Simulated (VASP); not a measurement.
Level of theory: PBE GGA, VASP's PBE PAW potentials (set 64) (plane waves; VASP 6.6.1).

The input files of a VASP run:

KPOINTS:
```
Automatic mesh
0
Gamma
10 10 10
0 0 0
```

INCAR:
```
LASPH = .True.
LREAL = .False.   ! projection in real space or not
ISMEAR = 0   ! Gaussian
ALGO = Normal   ! blocked Davidson
EDIFF = 1E-6
NELM = 100   ! most electronic steps
ENCUT = 520   ! plane-wave cut-off (eV)
LCHARG = .False.
SYSTEM = BN
PREC = Accurate
GGA = PE   ! PBE
LWAVE = .True.
SIGMA = 0.05
```

POSCAR:
```
BN
1
    0.0000000000     1.7944061052     1.7944061052
    1.7944061052     0.0000000000     1.7944061052
    1.7944061052     1.7944061052     0.0000000000
B N
1 1
Direct
  0.0000000000   0.0000000000   0.0000000000
  0.2500000000   0.2500000000   0.2500000000
```

POTCAR, in this order: B N (PBE.64 set). Program: vasp_std.

Question: What will the output report for the number of irreducible k-points (NKPTS), largest plane-wave count, number of space-group operations, FFT grid (NGX, NGY, NGZ)?

Answer: 
```yaml
number of irreducible k-points (NKPTS): 47
largest_plane_wave_count: 331
number_of_space_group_operations: 24
FFT grid (NGX, NGY, NGZ): 20 × 20 × 20
```

The compound is BN in the zinc blende structure. The cell is not relaxed at this level: it is compressed, with a PBE pressure of about 12 GPa.
